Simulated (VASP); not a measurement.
Input of a VASP 6.6.1 run:

Contents of INCAR:

```
SYSTEM = TlCuS3
PREC = Accurate
ENCUT = 520
EDIFF = 1E-6
ISMEAR = 0
SIGMA = 0.1
LREAL = .FALSE.
LASPH = .TRUE.
NELM = 60
ALGO = Fast
ISIF = 2
LWAVE = .FALSE.
LCHARG = .FALSE.
GGA = PE
NBANDS = 29
```

KPOINTS

```
regular mesh
0
G
  8 8 8
  0 0 0
```

Contents of POSCAR:

```
TlCuS3
1.0
    4.6970315041      0.0000000000      0.0000000000
    0.0000000000      4.6970315041      0.0000000000
    0.0000000000      0.0000000000      4.6970315041
Tl Cu S
1 1 3
Direct
    0.5000000000      0.5000000000      0.5000000000
    0.0000000000      0.0000000000      0.0000000000
    0.5000000000      0.0000000000      0.0000000000
    0.0000000000      0.5000000000      0.0000000000
    0.0000000000      0.0000000000      0.5000000000
```

Potentials or basis: VASP PAW PBE potentials, release 64 (Tl_d, Cu, S).

The run is started by

```bash
$ cat potpaw_PBE.64/Tl_d/POTCAR potpaw_PBE.64/Cu/POTCAR potpaw_PBE.64/S/POTCAR > POTCAR
$ mpirun -np 1 vasp_std > vasp.out
```

(1) What does it give for the pressure?

(2) Estimate the band gap on the k mesh.

Answers

(1) 0.0 GPa.

(2) none (metal or under the smearing width).

Caveat: the run has no spin polarisation.

Cost: the PBE single point behind this (5 atoms in its input) took 3.3 min of wall time on one MPI rank of AMD EPYC 7R13 (Zen 3). The host was shared with other jobs.
